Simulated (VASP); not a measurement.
Level of theory: MS2 meta-GGA, VASP's PBE PAW potentials (set 64) (plane waves; VASP).

The input files of a VASP run:

**INCAR**
```
! general
SYSTEM =Sn
PREC   =Accurate
ENCUT  =520   ! plane-wave cut-off (eV)
LREAL  =.False.   ! projection in real space or not
LASPH  =.True.

! electronic loop
EDIFF  =1E-7   ! SCF stop (eV)
NELM   =100
ALGO   =Normal
LMAXMIX=4   ! l cut-off of mixed one-centre charges
LMIXTAU=.True.

! smearing
ISMEAR =1
SIGMA  =0.1

! functional
METAGGA=MS2

! ions
ISIF   =2   ! forces and stress, cell fixed

! output
LWAVE  =.False.
LCHARG =.False.
```

### KPOINTS
```
Regular mesh
0
G
10 10 10
```

**POSCAR**
```
Sn
1.0
  0.0000000000   3.1945998551   3.1945998551
  3.1945998551   0.0000000000   3.1945998551
  3.1945998551   3.1945998551   0.0000000000
Sn
2
direct
  0.0000000000   0.0000000000   0.0000000000
  0.2500000000   0.2500000000   0.2500000000
```

POTCAR, in this order: Sn_d (PBE.64 set). Program: vasp_std.

The run wrote:

### OUTCAR
```
 ion  position               nearest neighbor table
   1  0.000  0.000  0.000-   2 2.77   2 2.77   2 2.77   2 2.77
   2  0.250  0.250  0.250-   1 2.77   1 2.77   1 2.77   1 2.77
  LATTYP: Found a face centered cubic cell.
 ALAT       =     6.3891997102
 Subroutine PRICEL returns:
 Original cell was already a primitive cell.
 Subroutine GETGRP returns: Found 48 space group operations
The static configuration has the point symmetry T_d .
 The point group associated with its full space group is O_h .
The dynamic configuration has the point symmetry T_d .
 Subroutine INISYM returns: Found 48 space group operations
 Subroutine IBZKPT returns following result:
 Found     47 irreducible k-points:

 Following reciprocal coordinates:
            Coordinates               Weight
  0.000000  0.000000  0.000000      1.000000
  0.100000  0.000000  0.000000      8.000000
  0.200000  0.000000  0.000000      8.000000
  0.300000  0.000000  0.000000      8.000000
  0.400000  0.000000  0.000000      8.000000
  0.500000  0.000000  0.000000      4.000000
  0.100000  0.100000  0.000000      6.000000
  0.200000  0.100000  0.000000     24.000000
  0.300000  0.100000  0.000000     24.000000
  0.400000  0.100000  0.000000     24.000000
  0.500000  0.100000  0.000000     24.000000
 -0.400000  0.100000  0.000000     24.000000
 -0.300000  0.100000  0.000000     24.000000
 -0.200000  0.100000  0.000000     24.000000
 -0.100000  0.100000  0.000000     12.000000
  0.200000  0.200000  0.000000      6.000000
  0.300000  0.200000  0.000000     24.000000
  0.400000  0.200000  0.000000     24.000000
  0.500000  0.200000  0.000000     24.000000
 -0.400000  0.200000  0.000000     24.000000
 -0.300000  0.200000  0.000000     24.000000
 -0.200000  0.200000  0.000000     12.000000
  0.300000  0.300000  0.000000      6.000000
...
```

**OSZICAR**
```
       N       E                     dE             d eps       ncg     rms          rms(c)
DAV:   1     0.191561794159E+03    0.19156E+03   -0.13550E+04  1694   0.203E+03
DAV:   2     0.349151229808E+01   -0.18807E+03   -0.18566E+03  1692   0.409E+02
DAV:   3    -0.131388487372E+02   -0.16630E+02   -0.16482E+02  1966   0.134E+02
DAV:   4    -0.136698822323E+02   -0.53103E+00   -0.53058E+00  1978   0.269E+01
DAV:   5    -0.136899073867E+02   -0.20025E-01   -0.20024E-01  2316   0.467E+00    0.864E+00
DAV:   6    -0.689760162956E+00    0.13000E+02   -0.11743E+01  1912   0.575E+01    0.395E+00
DAV:   7    -0.124130473440E+01   -0.55154E+00   -0.39007E+00  1928   0.327E+01    0.259E+00
DAV:   8    -0.600819602914E+00    0.64049E+00   -0.70130E-01  1692   0.848E+00    0.124E+00
DAV:   9    -0.545751042773E+00    0.55069E-01   -0.99221E-02  1782   0.311E+00    0.291E-01
DAV:  10    -0.593939331080E+00   -0.48188E-01   -0.39632E-02  1694   0.267E+00    0.195E-01
DAV:  11    -0.590610096447E+00    0.33292E-02   -0.53360E-03  1718   0.903E-01    0.974E-02
DAV:  12    -0.593121511247E+00   -0.25114E-02   -0.39137E-03  1696   0.794E-01    0.316E-02
DAV:  13    -0.591892563844E+00    0.12289E-02   -0.33430E-04  1836   0.278E-01    0.130E-02
DAV:  14    -0.591940919294E+00   -0.48355E-04   -0.14495E-04  1698   0.142E-01    0.124E-02
DAV:  15    -0.591732112911E+00    0.20881E-03   -0.69087E-05  2150   0.111E-01    0.129E-02
DAV:  16    -0.591771049685E+00   -0.38937E-04   -0.23268E-05  1696   0.571E-02    0.224E-03
DAV:  17    -0.591768177097E+00    0.28726E-05   -0.29383E-06  1708   0.219E-02    0.746E-04
DAV:  18    -0.591775357327E+00   -0.71802E-05   -0.59630E-07  1342   0.105E-02    0.737E-04
DAV:  19    -0.591770390407E+00    0.49669E-05   -0.22707E-07  1356   0.834E-03    0.360E-04
DAV:  20    -0.591772141926E+00   -0.17515E-05   -0.86197E-08  1264   0.359E-03    0.281E-04
DAV:  21    -0.591770991130E+00    0.11508E-05   -0.91862E-09   846   0.117E-03    0.834E-05
DAV:  22    -0.591770778400E+00    0.21273E-06   -0.25376E-09   846   0.689E-04    0.294E-05
DAV:  23    -0.591770644660E+00    0.13374E-06   -0.35462E-10   846   0.266E-04    0.153E-05
DAV:  24    -0.591770638207E+00    0.64524E-08   -0.55929E-10   846   0.273E-04
   1 F= -.59177064E+00 E0= -.59179339E+00  d E =0.682480E-04
```

**OUTCAR**
```
------------------------ aborting loop because EDIFF is reached ----------------------------------------
  FORCE on cell =-STRESS in cart. coord.  units (eV):
  Direction    XX          YY          ZZ          XY          YZ          ZX
  --------------------------------------------------------------------------------------
  Total        1.2882671      1.2882671      1.2882671     -0.0000000      0.0000000      0.0000000
  in kB       31.6546187     31.6546187     31.6546187     -0.0000000      0.0000000      0.0000000
  external PRESSURE =      31.6546187 kB  Pullay stress =       0.0000000 kB
  volume of cell :       65.20
      direct lattice vectors                 reciprocal lattice vectors
     0.000000000  3.194599855  3.194599855    -0.156514125  0.156514125  0.156514125
     3.194599855  0.000000000  3.194599855     0.156514125 -0.156514125  0.156514125
     3.194599855  3.194599855  0.000000000     0.156514125  0.156514125 -0.156514125
 POSITION                                       TOTAL-FORCE (eV/Angst)
 -----------------------------------------------------------------------------------
      0.00000      0.00000      0.00000         0.000000     -0.000000      0.000000
      1.59730      1.59730      1.59730        -0.000000      0.000000     -0.000000
 -----------------------------------------------------------------------------------
    total drift:                                0.000000      0.000000      0.000000
  FREE ENERGIE OF THE ION-ELECTRON SYSTEM (eV)
  ---------------------------------------------------
  free  energy   TOTEN  =        -0.5917706382 eV

  energy  without entropy=       -0.5918388862  energy(sigma->0) =       -0.59179339
```
(Selected blocks of OUTCAR.)

The compound is Sn in the diamond structure, grey tin, stable below 13 °C. This cell is one point of a volume scan, at 0.94 of the reference volume.
